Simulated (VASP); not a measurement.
Data:

```
CELL_PARAMETERS angstrom
      1.87142    -3.24140     0.00000
      1.87142     3.24140     0.00000
      0.00000     0.00000     6.36698
ATOMIC_POSITIONS crystal
  Sn 0.00000 0.00000 0.00000
  S  0.33333 0.66667 0.23420
  S  0.66667 0.33333 0.76580
```

Method: r2SCAN meta-GGA, VASP's PBE PAW potentials (set 64) (plane waves; VASP). Numerical set-up: 520 eV cut-off, 7×7×4 Γ-centred mesh, Gaussian smearing of 0.050 eV, potentials Sn_d S.

Question: The ions and cell shape at fixed volume are relaxed. Predict the relaxed structure.

Answer: 
```
CELL_PARAMETERS angstrom
      1.83958    -3.18625     0.00000
      1.83958     3.18625     0.00000
      0.00000     0.00000     6.58930
ATOMIC_POSITIONS crystal
  Sn 0.00000 0.00000 0.00000
  S  0.33333 0.66667 0.22181
  S  0.66667 0.33333 0.77819
```
Space group P-3m1 (164), at a tolerance of 0.03 Å.

Question: How much energy does the relaxation gain?

Answer: The energy (σ→0) changes by -16.3 meV/atom, in 5 ionic steps.

The compound is SnS2 in the 1T layered structure. This cell is one point of a volume scan, at 1.06 of the reference volume. Symmetry was kept, so distortions that lower it aren't found.
